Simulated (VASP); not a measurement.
Bulk BAs (zinc blende) strained as in a (001) film, with no vacuum in the cell. The strain runs along one in-plane face diagonal of the cubic cell, the other in-plane diagonal is held at its unstrained length, and the normal axis and ions are relaxed with PBEsol. Gaps from mBJ in VASP (PAW), over mesh and path in the film cell's folded zone.

| strain (%) | gap (eV) |
|---|---|
| -1 | 1.648 |
| +1 | 1.615 |

Question: Take the line through the two rows and predict the gap at +2 %.

Answer: The slope is -0.016 eV per cent, which gives 1.631 + (-0.016)(+2) = 1.60 eV. The run gave 1.50 eV, -0.10 eV from the line, because the gap falls under strain of either sign (it is 1.53 eV at -2 %). Uniaxial strain splits the degenerate band edges of the cubic crystal, so the gap peaks near zero strain, and a line drawn across that peak gives neither the unstrained gap nor the slope on either side.

The compound is BAs in the zinc blende structure.
